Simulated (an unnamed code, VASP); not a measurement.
# Tl2Se: VASP beside the unnamed code, part 2 of 2

One calculation is typed for both programs; each brings its own data sets. How far apart do they land? The cell is generated by rule, not measured, and may not be a known phase. The cell is taken from a series of runs on this material, whose earlier steps may have relaxed, scaled, displaced or heated it; both programs get it as it stands.

VASP 6.6.1 and the unnamed code.

So far: Starting point; the unnamed code: relaxation of cell and atoms, PBEsol.

### Step 3. VASP: relaxation of cell and atoms, PBEsol

Level of this step: PBEsol; plane waves and PAW (Se, Tl_d); invented cell (VASP).

The same cell, functional, mesh and smearing now go to VASP, with its own data sets.

Lines of VASP's logs that name or quote its potential files are left out.

Input file INCAR:

```
SYSTEM = Tl2Se
PREC = Accurate
ENCUT = 500
EDIFF = 1E-07
NELM = 120
ISMEAR = 1
SIGMA = 0.2
LREAL = .FALSE.
ALGO = Normal
GGA = PS
NBANDS = 39
LORBIT = 11
LWAVE = .FALSE.
LCHARG = .FALSE.
ISIF = 3
IBRION = 2
NSW = 80
EDIFFG = -0.005
LASPH = .TRUE.
GGA_COMPAT = .FALSE.
NELMIN = 4
KPAR = 2
```

Input file POSCAR:

```
Tl2Se
1.0
    4.8114050000      0.0000000000      0.0000000000
    0.0000000000      4.8114050000      0.0000000000
    0.0000000000      0.0000000000      7.5407460000
Se Tl
2 4
Direct
    0.4999998961      0.0000000000      0.7142424635
    0.9999998961      0.5000000000      0.2857575365
    0.9999998961      0.5000000000      0.6612959779
    0.4999998961      0.5000000000      0.0000000000
    0.4999998961      0.0000000000      0.3387040221
    0.9999998961      0.0000000000      0.0000000000
```

Input file KPOINTS:

```
Automatic mesh
0
Gamma
8 8 6
0 0 0
```

Potentials, in the order of the species: Se and Tl_d (PBE family, release 64).

Run with:

```bash
$ mpirun -np 2 vasp_std
```

Numbers of over 12 decimals in the logs are rounded to 6 here.

The program printed:

```text
[banner, memory and clock lines left out]
running    2 mpi-ranks, on    1 nodes
 distrk:  each k-point on    1 cores,    2 groups
 distr:  one band on    1 cores,    1 groups

 POSCAR found type information on POSCAR SeTl
 POSCAR found :  2 types and       6 ions
|                                                                             |
|               ----> ADVICE to this user running VASP <----                  |
|                                                                             |
|     You enforced a specific xc type in the INCAR file but a different       |
|     [... a line on the potential file left out ...]
|     I HOPE YOU KNOW WHAT YOU ARE DOING!                                     |
|                                                                             |

 LDA part: xc-table for (Slater+PW92), standard interpolation
 POSCAR, INCAR and KPOINTS ok, starting setup
 FFT: planning ... GRIDC
 FFT: planning ... GRID_SOFT
 FFT: planning ... GRID
 WAVECAR not read
 entering main loop
       N       E                     dE             d eps       ncg     rms          rms(c)
DAV:   1     0.356579057908E+03    0.35658E+03   -0.31577E+04  4688   0.145E+03
DAV:   2    -0.372517655134E+01   -0.36030E+03   -0.34723E+03  5194   0.316E+02
DAV:   3    -0.202648993050E+02   -0.16540E+02   -0.16113E+02  5477   0.531E+01
DAV:   4    -0.205280452811E+02   -0.26315E+00   -0.26290E+00  4898   0.632E+00
DAV:   5    -0.205322378996E+02   -0.41926E-02   -0.41913E-02  5686   0.835E-01    0.604E+00
DAV:   6    -0.197432226740E+02    0.78902E+00   -0.15046E+00  5661   0.579E+00    0.432E+00
DAV:   7    -0.197421923788E+02    0.10303E-02   -0.40309E-01  4925   0.225E+00    0.244E+00
DAV:   8    -0.197378421296E+02    0.43502E-02   -0.33160E-02  5158   0.988E-01    0.205E-01
DAV:   9    -0.197356961035E+02    0.21460E-02   -0.82474E-03  5348   0.499E-01    0.981E-02
DAV:  10    -0.197358478716E+02   -0.15177E-03   -0.88997E-04  5023   0.116E-01    0.382E-02
DAV:  11    -0.197358827886E+02   -0.34917E-04   -0.80162E-05  5374   0.392E-02    0.124E-02
DAV:  12    -0.197358827767E+02    0.11965E-07   -0.11802E-05  5291   0.150E-02    0.533E-03
DAV:  13    -0.197358832065E+02   -0.42984E-06   -0.27605E-06  4985   0.857E-03    0.205E-03
DAV:  14    -0.197358832618E+02   -0.55324E-07   -0.22606E-07  4269   0.205E-03
   1 F= -.19735883E+02 E0= -.19736816E+02  d E =-.197359E+02
[...]
2 F= -.19736076E+02 E0= -.19737016E+02  d E =-.192388E-03
[...]
3 F= -.19736213E+02 E0= -.19737173E+02  d E =-.330007E-03
[...]
4 F= -.19736287E+02 E0= -.19737282E+02  d E =-.742106E-04
[...]
5 F= -.19736307E+02 E0= -.19737334E+02  d E =-.940494E-04
[...]
6 F= -.19736361E+02 E0= -.19737395E+02  d E =-.539160E-04
 trial-energy change:   -0.000054  1 .order   -0.000053   -0.000069   -0.000037
 step:   2.3160(harm=  2.6807)  dis= 0.00320  next Energy=   -19.736378 (dE=-0.703E-04)
 bond charge predicted
       N       E                     dE             d eps       ncg     rms          rms(c)
DAV:   1    -0.197365563628E+02   -0.19513E-03   -0.39188E-02  4785   0.846E-01    0.804E-02
DAV:   2    -0.197364214086E+02    0.13495E-03   -0.66394E-04  5170   0.159E-01    0.326E-02
DAV:   3    -0.197363855299E+02    0.35879E-04   -0.59668E-05  4919   0.481E-02    0.184E-02
DAV:   4    -0.197363801292E+02    0.54006E-05   -0.10441E-05  5180   0.224E-02    0.532E-03
DAV:   5    -0.197363804352E+02   -0.30599E-06   -0.10858E-06  4995   0.579E-03    0.916E-04
DAV:   6    -0.197363804334E+02    0.18363E-08   -0.54828E-08  2571   0.122E-03
   7 F= -.19736380E+02 E0= -.19737422E+02  d E =-.731149E-04
 curvature:  -2.71 expect dE=-0.670E-05 dE for cont linesearch -0.903E-06
 trial: gam=-0.13967 g(F)=  0.617E-06 g(S)=  0.185E-05 ort = 0.631E-05 (trialstep = 0.146E+01)
 search vector abs. value=  0.304E-05
 reached required accuracy - stopping structural energy minimisation
```

Hardware: 2 MPI ranks of Intel Xeon Platinum 8259CL at 2.50GHz (Skylake/Cascade Lake), shared host.

Parts of OUTCAR (step 3):

```text
ion  position               nearest neighbor table
   1  0.500  0.000  0.714-   5 2.83   4 3.23   6 3.23   4 3.23   6 3.23   3 3.43   3 3.43   3 3.43
                             3 3.43
   2  1.000  0.500  0.286-   3 2.83   4 3.23   6 3.23   6 3.23   4 3.23   5 3.43   5 3.43   5 3.43
                             5 3.43
   3  1.000  0.500  0.661-   2 2.83   1 3.43   1 3.43   1 3.43   1 3.43   6 3.51   6 3.51   4 3.51
                             4 3.51
   4  0.500  0.500  0.000-   1 3.23   2 3.23   1 3.23   2 3.23   6 3.40   6 3.40   6 3.40   6 3.40
                             5 3.51   3 3.51   5 3.51   3 3.51
   5  0.500  0.000  0.339-   1 2.83   2 3.43   2 3.43   2 3.43   2 3.43   4 3.51   6 3.51   6 3.51
                             4 3.51
   6  1.000  0.000  0.000-   1 3.23   2 3.23   2 3.23   1 3.23   4 3.40   4 3.40   4 3.40   4 3.40
                             3 3.51   3 3.51   5 3.51   5 3.51

  LATTYP: Found a simple tetragonal cell.
 ALAT       =     4.8114050000
 C/A-ratio  =     1.5672648634

 Subroutine GETGRP returns: Found 16 space group operations
 (whereof  8 operations were pure point group operations)

The static configuration has the point symmetry D_2d.
 The point group associated with its full space group is D_4h.

 Found     60 irreducible k-points:

   k-points           NKPTS =     60   k-points in BZ     NKDIM =     60   number of bands    NBANDS=     39

   dimension x,y,z NGX =    36 NGY =   36 NGZ =   56
   dimension x,y,z NGXF=    72 NGYF=   72 NGZF=  112

   ENCUT  =  500.0 eV  36.75 Ry    6.06 a.u.   8.77  8.77 13.75*2*pi/ulx,y,z

   NELECT =      64.0000    total number of electrons

 k-points in reciprocal lattice and weights: Automatic mesh
   0.00000000  0.00000000  0.00000000       0.003
   0.12500000  0.00000000  0.00000000       0.010
   0.25000000  0.00000000  0.00000000       0.010
   0.37500000  0.00000000  0.00000000       0.010
   0.50000000  0.00000000  0.00000000       0.005
   0.12500000  0.12500000  0.00000000       0.010
   0.25000000  0.12500000  0.00000000       0.021
   0.37500000  0.12500000  0.00000000       0.021
   0.50000000  0.12500000  0.00000000       0.010
[...]
0.50000000  0.37500000  0.50000000       0.010
   0.50000000  0.50000000  0.50000000       0.003

 average (electrostatic) potential at core
       1 -52.9713       2 -52.9713       3 -84.2170       4 -84.4769       5 -84.2170
       6 -84.4769

 E-fermi :   4.5444

 k-point     1 :       0.0000    0.0000    0.0000
  band No.  band energies     occupation
    ...
     27       1.8282      2.00000
     28       1.8282      2.00000
     29       3.1521      2.00000
     30       3.1521      2.00000
     31       3.1645      2.00000
     32       5.0233     -0.00366
     33       6.1711     -0.00000
     34       6.1711     -0.00000
     35       6.5591     -0.00000
     36       7.6473     -0.00000
    ...

 k-point     2 :       0.1250    0.0000    0.0000
  band No.  band energies     occupation
    ...
     27       1.9309      2.00000
     28       2.5535      2.00000
     29       3.1664      2.00000
     30       3.1833      2.00000
     31       3.1848      2.00000
     32       4.9055     -0.02844
     33       6.0941     -0.00000
     34       6.2954     -0.00000
     35       6.7191     -0.00000
     36       7.4680     -0.00000
    ...

 k-point     3 :       0.2500    0.0000    0.0000
  band No.  band energies     occupation
    ...
     28       2.9809      2.00000
     29       3.2458      2.00000
     30       3.3141      2.00000
     31       3.5514      2.00000
     32       4.5638      0.83655
     33       5.8773     -0.00000
     34       6.6347     -0.00000
     35       6.8007     -0.00000
     36       7.0937     -0.00000
     37       7.7583     -0.00000
    ...

  Total       -0.0058417     -0.0058417     -0.0127285      0.0000000      0.0000000      0.0000000
  in kB       -0.0537602     -0.0537602     -0.1171389      0.0000000      0.0000000      0.0000000
  external PRESSURE =      -0.0748865 kB  Pullay stress =       0.0000000 kB

  energy-cutoff  :      500.00
  volume of cell :      174.10
      direct lattice vectors                 reciprocal lattice vectors
     4.795660121  0.000000000  0.000000000     0.208521867  0.000000000  0.000000000
     0.000000000  4.795660121 -0.000000000     0.000000000  0.208521867 -0.000000000
     0.000000000  0.000000000  7.569889562     0.000000000  0.000000000  0.132102324

 POSITION                                       TOTAL-FORCE (eV/Angst)
 -----------------------------------------------------------------------------------
      2.39783      0.00000      5.40709         0.000000      0.000000      0.000907
      4.79566      2.39783      2.16280        -0.000000     -0.000000     -0.000907
      4.79566      2.39783      5.00060        -0.000000     -0.000000     -0.002360
      2.39783      2.39783     -0.00000        -0.000000     -0.000000      0.000000
      2.39783      4.79566      2.56929        -0.000000      0.000000      0.002360
      4.79566      0.00000      0.00000         0.000000     -0.000000      0.000000
 -----------------------------------------------------------------------------------
    total drift:                                0.000864      0.000000      0.000000

  FREE ENERGIE OF THE ION-ELECTRON SYSTEM (eV)
  ---------------------------------------------------
  free  energy   TOTEN  =       -19.7363804334 eV

  energy  without entropy=      -19.7395044406  energy(sigma->0) =      -19.73742177

 reached required accuracy - stopping structural energy minimisation

 total charge
# of ion       s       p       d       tot
------------------------------------------
    1        1.483   2.259   0.015   3.758
    2        1.483   2.259   0.015   3.758
    3        1.219   0.282   9.656  11.157
    4        1.239   0.281   9.656  11.176
    5        1.219   0.282   9.656  11.157
    6        1.239   0.281   9.656  11.176
--------------------------------------------------
tot          7.882   5.645  38.655  52.182

[... 3 further parts left out ...]
```

CONTCAR:

```
Tl2Se
   1.00000000000000
     4.7956601206250742    0.0000000000000000    0.0000000000000000
     0.0000000000000000    4.7956601206250742   -0.0000000000000000
     0.0000000000000000    0.0000000000000000    7.5698895619159181
  Se              Tl
     2     4
Direct
     0.4999998961000003    0.0000000000000000    0.7142887602395313
     0.9999998961000003    0.5000000000000000    0.2857112397604689
     0.9999998961000003    0.5000000000000000    0.6605913285664318
     0.4999998961000003    0.5000000000000000    0.0000000000000000
     0.4999998961000003    1.0000000000000000    0.3394086714335682
     0.9999998961000003    0.0000000000000000    0.0000000000000000
```

### Step 4. Comparison

Known differences besides the potentials themselves: the data sets hold 84 valence electrons in the unnamed code (on its default PAW (the set named soft_2) files) and 64 in VASP; the cutoff is 420 eV in the unnamed code and 500 eV in VASP; the unnamed code makes its cores anew for this functional, VASP keeps those of its PBE data sets; the unnamed code adds a Pulay correction to the stress that steers its cell, VASP none. Total energies have different zeros and are not compared.

Both answers:

| quantity | unnamed code | VASP | difference |
| --- | --- | --- | --- |
| volume (Å³) | 174.24 | 174.10 | +0.08 % |
| edge a after relaxation, in the typed setting (Å) | 4.798 | 4.796 | +0.06 % |
| edge c after relaxation, in the typed setting (Å) | 7.567 | 7.570 | -0.03 % |

### Step 5. Outcome

```json
{"difference in volume (relaxation of cell and atoms, PBEsol)": "0.082 %"}
```

In words: The difference in volume is 0.082 % (relaxation of cell and atoms, PBEsol), within the 1.2 % picked in this series as the mark of a large difference, as far as the stopping tolerances let one tell. The data sets hold unlike numbers of valence electrons (84 in the unnamed code and 64 in VASP), so part of the differences may come from the potentials. 1 further pair of this series is not shown here. Such differences can come from data sets, numerical settings and the points named under the comparisons, not from the functional's error against experiment.

[Lines on the potential files, build, host, timing and source positions are cut from VASP's logs without a mark.]

[Logs are printed without paths, hosts, clocks, repeated set-up lines and the standing remarks that a program may print on its own settings, such as how far it seeks lower states.]

[Hosts, paths, dates, database ids (printed as entryN), source tags and the programs' standing remarks are cut or masked in the printed files.]

[VASP runs that did not converge can be left out without a line of their own.]
